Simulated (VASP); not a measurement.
# TlCl, self-consistent run: which settings are enough?

TlCl, molecule in box, 2 atoms in the cell. LDA; PAW potentials Cl, Tl_d (LDA set). VASP 6.6.1. The cell is changed on purpose: last atom moved by 0.05 Å along z.

Wanted: energy within 0.5 meV/atom; forces within 0.003 eV/Å.

What the run is for: forces; Accuracy asked: tight.

POSCAR:
```
TlCl
1.0
    9.0000000000      0.0000000000      0.0000000000
    0.0000000000      9.0000000000      0.0000000000
    0.0000000000      0.0000000000     12.0000000000
Cl Tl
1 1
Direct
    0.5014444400      0.5023333300      0.3992989200
    0.5014444400      0.5023333300      0.6105344200
```

The series start from Plane-wave cutoff (eV): 340; Precision mode (PREC): Accurate; Electronic threshold (eV): 1e-6; Bands in all (NBANDS): 20; Projection operators (LREAL): Auto, ROPT -0.00025; Electronic algorithm: ALGO=Normal; Density mixing: defaults; Delay and inner steps: defaults. Each series keeps the choices made before it, and each single choice may use up half of a tolerance.

## Plane-wave cutoff (eV)

| Plane-wave cutoff (eV) | Energy less reference (meV/atom) | Forces, largest deviation (eV/Å) | SCF iterations | Time (s) |
|---|---|---|---|---|
| 260 | 0.02 | 0.0060 | 22 | 11 |
| 300 | -0.17 | 0.0050 | 22 | 17 |
| 340 | 0.63 | 0.0019 | 22 | 17 |
| 390 | 0.07 | 0.0020 | 22 | 20 |
| 470 | 0.06 | 0.0024 | 22 | 31 |
| 590 (reference) | 0.00 | 0.0000 | 22 | 40 |

Chosen: 590; the next looser run is off by more than half of the tolerance, so convergence isn't shown beyond this value.

## Precision mode (PREC)

| Precision mode (PREC) | Energy less reference (meV/atom) | Forces, largest deviation (eV/Å) | SCF iterations | Time (s) |
|---|---|---|---|---|
| SingleN | 1.12 | 0.0051 | 22 | 14 |
| Normal | -0.11 | 0.0000 | 22 | 19 |
| Accurate (reference) | 0.00 | 0.0000 | 22 | 40 |

Chosen: Normal, the loosest value from which every tighter one stays within half of the tolerance.

## Electronic threshold (eV)

| Electronic threshold (eV) | Energy less reference (meV/atom) | Forces, largest deviation (eV/Å) | SCF iterations | Time (s) |
|---|---|---|---|---|
| 0.001 | 0.28 | 0.0015 | 15 | 15 |
| 0.0001 | 0.02 | 0.0007 | 18 | 15 |
| 1e-5 | 0.00 | 0.0004 | 20 | 15 |
| 1e-6 | 0.00 | 0.0000 | 22 | 19 |
| 1e-7 | 0.00 | 0.0000 | 26 | 22 |
| 1e-8 (reference) | 0.00 | 0.0000 | 29 | 22 |

Chosen: 0.0001.

## Bands in all (NBANDS)

| Bands in all (NBANDS) | Energy less reference (meV/atom) | Forces, largest deviation (eV/Å) | SCF iterations | Time (s) |
|---|---|---|---|---|
| 11 | -0.01 | 0.0008 | 18 | 9.4 |
| 12 | -0.01 | 0.0013 | 18 | 9.3 |
| 14 | -0.01 | 0.0014 | 18 | 11 |
| 16 | -0.01 | 0.0015 | 18 | 13 |
| 20 | -0.01 | 0.0010 | 18 | 15 |
| 30 (reference) | 0.00 | 0.0000 | 17 | 21 |

Chosen: 20.

## Projection operators (LREAL)

| Projection operators (LREAL) | Energy less reference (meV/atom) | Forces, largest deviation (eV/Å) | SCF iterations | Time (s) |
|---|---|---|---|---|
| Auto, ROPT -0.005 | -7.98 | 0.0298 | 17 | 15 |
| Auto, ROPT -0.002 | -1.02 | 0.0215 | 18 | 14 |
| Auto, ROPT -0.001 | -0.97 | 0.0077 | 18 | 13 |
| Auto, ROPT -0.0005 | -0.57 | 0.0010 | 17 | 14 |
| Auto, ROPT -0.00025 | -0.57 | 0.0002 | 18 | 15 |
| Auto, ROPT -0.0001 | -0.52 | 0.0000 | 18 | 16 |
| False (reference) | 0.00 | 0.0000 | 18 | 12 |

Chosen: False; the one before it in the list is off by more than half of the tolerance.

## Electronic algorithm

| Electronic algorithm | Energy less reference (meV/atom) | Forces, largest deviation (eV/Å) | SCF iterations | Time (s) |
|---|---|---|---|---|
| ALGO=Normal | 0.00 | 0.0000 | 18 | 12 |
| ALGO=Fast | 0.00 | 0.0019 | 18 | 13 |
| ALGO=VeryFast | 0.00 | 0.0017 | 24 | 20 |
| ALGO=All ISEARCH=1 | -0.01 | 0.0057 | 14 | 13 |
| ALGO=All ISEARCH=0 | -0.01 | 0.0057 | 14 | 13 |
| ALGO=Damped TIME=0.4 | 0.01 | 0.0043 | 20 | 14 |
| ALGO=Damped TIME=0.1 | 0.10 | 0.0088 | 36 | 20 |

Chosen: ALGO=Normal; no other choice that stays within half of the tolerance saves 30 % of the time.

All of these runs have EDIFF = 0.0001, as chosen above.

## Density mixing

| Density mixing | Energy less reference (meV/atom) | Forces, largest deviation (eV/Å) | SCF iterations | Time (s) |
|---|---|---|---|---|
| defaults | 0.00 | 0.0000 | 18 | 12 |
| AMIN=0.01 | 0.01 | 0.0003 | 18 | 14 |
| AMIX=0.2 AMIN=0.01 | 0.06 | 0.0004 | 20 | 16 |
| BMIX=3.0 AMIN=0.01 | 0.12 | 0.0010 | 32 | 25 |
| AMIX=0.1 BMIX=0.0001 | -0.21 | 0.0127 | 26 | 20 |
| AMIX=0.6 | 0.00 | 0.0010 | 16 | 13 |
| WC=0 | 0.03 | 0.0001 | 19 | 15 |
| AMIX=0.4 IMIX=1 | 0.29 | 0.0028 | 43 | 32 |

Chosen: defaults.

All of these runs have EDIFF = 0.0001, as chosen above.

## Delay and inner steps

| Delay and inner steps | Energy less reference (meV/atom) | Forces, largest deviation (eV/Å) | SCF iterations | Time (s) |
|---|---|---|---|---|
| defaults | 0.00 | 0.0000 | 18 | 12 |
| NELMDL=-2 | 0.00 | 0.0027 | 19 | 16 |
| NELMDL=-8 | 0.00 | 0.0003 | 21 | 16 |
| NELMDL=-12 | 0.00 | 0.0003 | 25 | 15 |
| NRMM=2 | 0.00 | 0.0004 | 18 | 14 |
| NRMM=6 | 0.00 | 0.0001 | 18 | 15 |
| WEIMIN=0.001 | 0.00 | 0.0000 | 18 | 14 |

Chosen: defaults.

## All choices together

| Input | Energy less reference (meV/atom) | Forces, largest deviation (eV/Å) | Time (s) |
|---|---|---|---|
| the program's defaults (naive) | 9.95 | 0.0769 | 3.4 |
| chosen settings | 0.02 | 0.0004 | 12 |
| reference settings throughout | 0.00 | 0.0000 | 49 |

The chosen settings stay within the tolerance of the reference run, but the reference itself isn't shown to be converged in: Plane-wave cutoff (eV).

Values of the reference run: Forces: 0, 0, 0.4947, 0, 0, -0.4947 eV/Å.

## The input

INCAR:
```
GGA = CA ; ISMEAR = 0
SIGMA = 0.03 ; LWAVE = F
LCHARG = F ; ISIF = 0
PREC = Normal ; LASPH = T
LREAL = F ; ALGO = Normal
EDIFF = 1E-4 ; NELM = 120
GGA_COMPAT = F ; ENCUT = 590
EFERMI = MIDGAP ; NBANDS = 20
```

KPOINTS:
```
k-points
0
Gamma
  1 1 1
```

Commands:
```
cat potpaw_LDA.64/Cl/POTCAR potpaw_LDA.64/Tl_d/POTCAR > POTCAR
mpirun -np 1 vasp_gam > vasp.out
```

The chosen input took VASP 6.6.1 12 s on 1 core (Intel Xeon Platinum 8488C (Sapphire Rapids)), a shared host.

## An input that fails: cutoff far too low

It runs to its end, but against the unchanged starting input it is off by 4035.69 meV/atom in the energy, 0.2885 eV/Å in the forces.

Changes against the starting input:
```
- NELM = 120
- ENCUT = 340
+ NELM = 94
+ ENCUT = 120
```
